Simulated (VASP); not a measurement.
These are modified Becke-Johnson potential (mBJ) with spin-orbit coupling, VASP's PBE PAW potentials (set 64) (plane waves; VASP) values and carry that method's errors.

A VASP calculation is set up with these files.

KPOINTS_OPT:
```
k-points along high-symmetry lines
15
Line-mode
Reciprocal
  0.000000   0.000000   0.000000 ! GAMMA
  0.500000   0.500000   0.000000 ! S

  0.000000   0.000000   0.000000 ! GAMMA
  0.000000   0.000000   0.500000 ! Z

  0.000000   0.000000   0.000000 ! GAMMA
  0.500000   0.000000   0.000000 ! X

  0.000000   0.000000   0.000000 ! GAMMA
  0.000000   0.500000   0.000000 ! Y

  0.000000   0.000000   0.000000 ! GAMMA
  0.500000   0.000000   0.500000 ! U

  0.000000   0.000000   0.000000 ! GAMMA
  0.000000   0.500000   0.500000 ! T

  0.500000   0.500000   0.000000 ! S
  0.500000   0.500000   0.500000 ! R

  0.000000   0.000000   0.500000 ! Z
  0.500000   0.500000   0.500000 ! R
```

File POSCAR:
```
BAs
1
    4.7253927245     0.0000000000     0.0000000000
    0.0000000000     3.3468334488     0.0000000000
    0.0000000000     0.0000000000     3.3901623716
B As
2 2
Direct
  0.0006579789   0.0000000000   0.0000000000
  0.5006579789   0.5000000000   0.5000000000
  0.2493420211   0.0000000000   0.5000000000
  0.7493420211   0.5000000000   0.0000000000
```

**INCAR**
```
SYSTEM = BAs
PREC = Accurate; ENCUT = 520; LREAL = .False.
LASPH = .True.
EDIFF = 1E-6; NELM = 200; ALGO = Normal
LMAXMIX = 4; LMIXTAU = .True.
ISMEAR = 0; SIGMA = 0.05
METAGGA = MBJ; GGA_COMPAT = .False.
MAGMOM = 0 0 0 0 0 0 0 0 0 0 0 0
LSORBIT = .True.
ISIF = 0
LWAVE = .False.; LCHARG = .False.; LORBIT = 11
```

**KPOINTS**
```
Automatic mesh
0
Gamma
5 7 7
0 0 0
```

POTCAR, in this order: B As (PBE.64 set). Program: vasp_ncl.

The run wrote:

**OSZICAR**
```
       N       E                     dE             d eps       ncg     rms          rms(c)
DAV:   1     0.299735637300E+03    0.29974E+03   -0.69132E+03  3840   0.119E+03
DAV:   2     0.229691060071E+03   -0.70045E+02   -0.65356E+02  5224   0.186E+02
DAV:   3     0.226217560799E+03   -0.34735E+01   -0.34411E+01  5048   0.413E+01
DAV:   4     0.226183985338E+03   -0.33575E-01   -0.33541E-01  4816   0.425E+00
DAV:   5     0.226183426352E+03   -0.55899E-03   -0.55841E-03  4928   0.441E-01    0.112E+01
DAV:   6     0.228528992200E+03    0.23456E+01   -0.18250E+01  4488   0.268E+01    0.592E+00
DAV:   7     0.228279781219E+03   -0.24921E+00   -0.23102E+01  4344   0.308E+01    0.365E+00
DAV:   8     0.229764776633E+03    0.14850E+01   -0.79575E-01  4520   0.666E+00    0.244E+00
DAV:   9     0.231762062065E+03    0.19973E+01   -0.66147E+00  4256   0.156E+01    0.157E+00
DAV:  10     0.231460211498E+03   -0.30185E+00   -0.40909E+00  3880   0.135E+01    0.132E+00
DAV:  11     0.231648105714E+03    0.18789E+00   -0.72365E-02  4288   0.233E+00    0.930E-01
DAV:  12     0.231736823048E+03    0.88717E-01   -0.12859E-01  4224   0.231E+00    0.110E+00
DAV:  13     0.231977778012E+03    0.24095E+00   -0.17948E-02  4376   0.113E+00    0.812E-01
DAV:  14     0.231961158058E+03   -0.16620E-01   -0.15167E-02  4240   0.120E+00    0.955E-01
DAV:  15     0.231975598745E+03    0.14441E-01   -0.11377E-03  4864   0.241E-01    0.844E-01
DAV:  16     0.232056104819E+03    0.80506E-01   -0.12562E-03  4192   0.307E-01    0.254E-01
DAV:  17     0.232071330699E+03    0.15226E-01   -0.52801E-03  4392   0.495E-01    0.328E-01
DAV:  18     0.232073176593E+03    0.18459E-02   -0.22775E-04  4808   0.109E-01    0.405E-01
DAV:  19     0.232142888019E+03    0.69711E-01   -0.11346E-03  4312   0.239E-01    0.107E-01
DAV:  20     0.232160538189E+03    0.17650E-01   -0.11048E-04  4504   0.944E-02    0.724E-02
DAV:  21     0.232164018684E+03    0.34805E-02   -0.16094E-04  4456   0.819E-02    0.665E-02
DAV:  22     0.232169432340E+03    0.54137E-02   -0.28537E-05  4456   0.431E-02    0.441E-02
DAV:  23     0.232175183829E+03    0.57515E-02   -0.51894E-06  4728   0.168E-02    0.230E-02
DAV:  24     0.232177420985E+03    0.22372E-02   -0.20759E-06  4232   0.116E-02    0.159E-02
DAV:  25     0.232180279932E+03    0.28589E-02   -0.85718E-07  3128   0.744E-03    0.688E-03
DAV:  26     0.232181218651E+03    0.93872E-03   -0.45973E-07  2656   0.451E-03    0.396E-03
DAV:  27     0.232181986904E+03    0.76825E-03   -0.88904E-08  2120   0.243E-03    0.136E-03
DAV:  28     0.232182343103E+03    0.35620E-03   -0.11902E-08  2072   0.119E-03    0.590E-04
DAV:  29     0.232182520840E+03    0.17774E-03   -0.52667E-09  2080   0.700E-04    0.211E-04
DAV:  30     0.232182608011E+03    0.87171E-04   -0.47595E-09  2032   0.514E-04    0.119E-04
DAV:  31     0.232182624458E+03    0.16447E-04   -0.16698E-09  2064   0.369E-04    0.628E-05
DAV:  32     0.232182619957E+03   -0.45010E-05   -0.49790E-10  2040   0.166E-04    0.111E-05
DAV:  33     0.232182623547E+03    0.35894E-05   -0.77779E-11  2016   0.670E-05    0.130E-05
DAV:  34     0.232182621002E+03   -0.25450E-05   -0.28456E-11  2016   0.372E-05    0.743E-06
DAV:  35     0.232182618386E+03   -0.26156E-05   -0.17059E-11  2008   0.319E-05    0.118E-05
DAV:  36     0.232182615469E+03   -0.29169E-05   -0.11367E-11  2016   0.184E-05    0.993E-07
DAV:  37     0.232182615569E+03    0.99437E-07   -0.35923E-12  2008   0.106E-05
   1 F= 0.23218262E+03 E0= 0.23218262E+03  d E =-.991708E-16  mag=     0.0000     0.0000     0.0000
       N       E                     dE             ncg
       N       E                     dE             ncg
```

### OUTCAR
```
------------------------ aborting loop because EDIFF is reached ----------------------------------------
  volume of cell :       53.62
      direct lattice vectors                 reciprocal lattice vectors
     4.725392724  0.000000000  0.000000000     0.211622622  0.000000000  0.000000000
     0.000000000  3.346833449  0.000000000     0.000000000  0.298789891  0.000000000
     0.000000000  0.000000000  3.390162372     0.000000000  0.000000000  0.294971122
  FREE ENERGIE OF THE ION-ELECTRON SYSTEM (eV)
  ---------------------------------------------------
  free  energy   TOTEN  =       232.1826155688 eV

  energy  without entropy=      232.1826155688  energy(sigma->0) =      232.18261557

     CMBJ =    1.0000

     CMBJA=   -0.0120

     CMBJB=    1.0230

     CMBJE=    0.5000

    CMBJ =    1.2140

 total charge

# of ion       s       p       d       tot
------------------------------------------
    1        0.672   1.175   0.000   1.847
    2        0.672   1.175   0.000   1.847
    3        1.197   1.721   0.105   3.023
    4        1.197   1.721   0.105   3.023
--------------------------------------------------
tot          3.738   5.792   0.210   9.740

 magnetization (x)

# of ion       s       p       d       tot
------------------------------------------
    1        0.000   0.000   0.000   0.000
    2        0.000   0.000   0.000   0.000
    3        0.000   0.000   0.000   0.000
    4        0.000   0.000   0.000   0.000
--------------------------------------------------
tot          0.000   0.000   0.000   0.000

 magnetization (y)

# of ion       s       p       d       tot
------------------------------------------
    1        0.000   0.000   0.000   0.000
    2        0.000   0.000   0.000   0.000
    3        0.000   0.000  -0.000  -0.000
    4        0.000   0.000  -0.000  -0.000
--------------------------------------------------
tot          0.000   0.000  -0.000  -0.000

 magnetization (z)

# of ion       s       p       d       tot
------------------------------------------
    1        0.000  -0.000   0.000   0.000
    2        0.000  -0.000   0.000   0.000
    3        0.000   0.000   0.000   0.000
    4        0.000   0.000   0.000   0.000
--------------------------------------------------
tot          0.000  -0.000   0.000   0.000

 Ion:    1  E_soc:     -0.0000078

 Ion:    2  E_soc:     -0.0000078

 Ion:    3  E_soc:     -0.0198810

 Ion:    4  E_soc:     -0.0198810
```
(Selected blocks of OUTCAR.)

**OUTCAR**
```
 val. band max:        6.2006899930   @ k =   0.0000   0.0000   0.0000

 cond. band min:       7.7426465197   @ k =  -0.2000   0.0000   0.0000


 Fermi energy:         6.4642252496

 k-point     1 :       0.0000    0.0000    0.0000
  band No.  band energies     occupation
      1      -9.3169      1.00000
      2      -9.3169      1.00000
      3      -4.9190      1.00000
      4      -4.9190      1.00000
      5      -2.5202      1.00000
      6      -2.5202      1.00000
      7       1.9158      1.00000
      8       1.9158      1.00000
      9       2.1536      1.00000
     10       2.1536      1.00000
     11       5.9327      1.00000
     12       5.9327      1.00000
     13       6.1314      1.00000
     14       6.1314      1.00000
     15       6.2007      1.00000
     16       6.2007      1.00000
     17       7.8797      0.00000
     18       7.8797      0.00000
     19       8.2169      0.00000
     20       8.2169      0.00000
     21       9.7454      0.00000
     22       9.7454      0.00000
     23       9.9105      0.00000
     24       9.9105      0.00000

 k-point     2 :       0.2000    0.0000    0.0000
  band No.  band energies     occupation
      1      -9.0919      1.00000
      2      -9.0919      1.00000
      3      -5.9496      1.00000
      4      -5.9496      1.00000
      5      -1.2168      1.00000
      6      -1.2168      1.00000
      7       2.1455      1.00000
      8       2.1455      1.00000
      9       2.3814      1.00000
     10       2.3814      1.00000
     11       5.1021      1.00000
     12       5.1021      1.00000
     13       5.2634      1.00000
     14       5.2634      1.00000
     15       5.3864      1.00000
     16       5.3864      1.00000
     17       7.7426      0.00000
     18       7.7426      0.00000
     19       8.9379      0.00000
     20       8.9379      0.00000
     21       9.3917      0.00000
     22       9.3917      0.00000
     23      10.8689      0.00000
     24      10.8689      0.00000
...
```

mBJ is a potential without an energy functional, so only the levels count.

The compound is BAs in the zinc blende structure. This cell is bulk without vacuum, strained as a (110) film would be: -1 % along each of the in-plane axes a and b. It holds twice the atoms of the primitive cell, so its zone is folded: the conduction band's minimum, which shows up near GAMMA here, lies near X in the primitive cell's zone.
